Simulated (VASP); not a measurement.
VASP input:

File POSCAR:
```
MgSe
1
    0.0000000000     2.7300000000     2.7300000000
    2.7300000000     0.0000000000     2.7300000000
    2.7300000000     2.7300000000     0.0000000000
Mg Se
1 1
Selective dynamics
Direct
 -0.0128205128   0.0128205128   0.0311355311 F F F
  0.5000000000   0.5000000000   0.5000000000 F F F
```

### KPOINTS
```
Automatic mesh
0
Gamma
6 6 6
0 0 0
```

**INCAR**
```
SYSTEM = MgSe
PREC = Accurate
ENCUT = 400
EDIFF = 1E-6
NELM = 100
ALGO = Normal
LREAL = .FALSE.
LASPH = .TRUE.
ISMEAR = 0
SIGMA = 0.05
GGA = PE
LMAXMIX = 4
LWAVE = .FALSE.
LCHARG = .FALSE.
ISIF = 2
IBRION = 2
NSW = 40
EDIFFG = -0.01
```

POTCAR, in this order: Mg Se (PBE.64 set). Program: vasp_std.

The resulting files:

standard output:
```
 POSCAR found type information on POSCAR MgSe
 POSCAR found :  2 types and       2 ions
 Reading from existing POTCAR
 Reading from existing POTCAR
 LDA part: xc-table for (Slater+PW92), standard interpolation
 POSCAR, INCAR and KPOINTS ok, starting setup
 WAVECAR not read
 entering main loop
       N       E                     dE             d eps       ncg     rms          rms(c)
DAV:   1     0.191359453920E+02    0.19136E+02   -0.30726E+03  1128   0.636E+02
DAV:   2    -0.700727764724E+01   -0.26143E+02   -0.24507E+02  1456   0.930E+01
DAV:   3    -0.776443212988E+01   -0.75715E+00   -0.75715E+00  1312   0.216E+01
DAV:   4    -0.776682656933E+01   -0.23944E-02   -0.23944E-02  1672   0.139E+00
DAV:   5    -0.776682950444E+01   -0.29351E-05   -0.29351E-05  1320   0.354E-02    0.300E+00
DAV:   6    -0.750406941625E+01    0.26276E+00   -0.54850E-01  1136   0.349E+00    0.192E+00
DAV:   7    -0.746003357696E+01    0.44036E-01   -0.23643E-01  1416   0.244E+00    0.954E-01
DAV:   8    -0.745964034319E+01    0.39323E-03   -0.91931E-03  1264   0.704E-01    0.215E-01
DAV:   9    -0.745960562662E+01    0.34717E-04   -0.12633E-04  1520   0.848E-02    0.123E-01
DAV:  10    -0.745962578894E+01   -0.20162E-04   -0.14976E-04  1504   0.700E-02    0.260E-02
DAV:  11    -0.745962086891E+01    0.49200E-05   -0.20982E-05  1272   0.230E-02    0.858E-03
DAV:  12    -0.745962096429E+01   -0.95380E-07   -0.68648E-07   720   0.595E-03
   1 F= -.74596210E+01 E0= -.74596210E+01  d E =-.745962E+01
 curvature:   0.00 expect dE= 0.000E+00 dE for cont linesearch  0.000E+00
 trial: gam= 0.00000 g(F)=  0.000E+00 g(S)=  0.000E+00 ort = 0.000E+00 (trialstep = 0.100E+01)
 search vector abs. value=  0.100E-09
 reached required accuracy - stopping structural energy minimisation
```

**OUTCAR**
```
------------------------ aborting loop because EDIFF is reached ----------------------------------------
  FORCE on cell =-STRESS in cart. coord.  units (eV):
  Direction    XX          YY          ZZ          XY          YZ          ZX
  --------------------------------------------------------------------------------------
  Total        0.7297187      0.4313077      0.3697604     -0.0179440      0.0000000      0.0000000
  in kB       28.7308255     16.9816491     14.5583781     -0.7064995      0.0000000      0.0000000
  external PRESSURE =      20.0902842 kB  Pullay stress =       0.0000000 kB
  volume of cell :       40.69
      direct lattice vectors                 reciprocal lattice vectors
     0.000000000  2.730000000  2.730000000    -0.183150183  0.183150183  0.183150183
     2.730000000  0.000000000  2.730000000     0.183150183 -0.183150183  0.183150183
     2.730000000  2.730000000  0.000000000     0.183150183  0.183150183 -0.183150183
 POSITION                                       TOTAL-FORCE (eV/Angst)
 -----------------------------------------------------------------------------------
      0.12000      2.78000      2.73000        -0.311227     -0.117191      0.000000
      2.73000      2.73000      2.73000         0.311227      0.117191      0.000000
 -----------------------------------------------------------------------------------
    total drift:                               -0.000099     -0.000045     -0.000000
  FREE ENERGIE OF THE ION-ELECTRON SYSTEM (eV)
  ---------------------------------------------------
  free  energy   TOTEN  =        -7.4596209643 eV

  energy  without entropy=       -7.4596209643  energy(sigma->0) =       -7.45962096

 reached required accuracy - stopping structural energy minimisation
```
(Selected blocks of OUTCAR.)

### Question
The run ends quietly. Is anything wrong with it?

### Answer
The cause: selective dynamics freezes every atom. The run ends without an error. Against the sound run, the energy per atom (σ→0) increases by 0.010 eV/atom; the pressure rises by 0.43 GPa; the largest force increases by 0.325 eV/Å; the band gap rises by 0.01 eV. To mend it, correct POSCAR.
### POSCAR
```
MgSe
1
    0.0000000000     2.7300000000     2.7300000000
    2.7300000000     0.0000000000     2.7300000000
    2.7300000000     2.7300000000     0.0000000000
Mg Se
1 1
Direct
 -0.0128205128   0.0128205128   0.0311355311
  0.5000000000   0.5000000000   0.5000000000
```
The mended run (PBE GGA, plane waves, VASP's PBE PAW potentials (set 64)) converges, and its OSZICAR ends with
```
   5 F= -.74805693E+01 E0= -.74805693E+01  d E =-.146359E-04
```

The compound is MgSe in the rock salt structure. The cell was not relaxed at this level, atoms are displaced from their ideal sites.
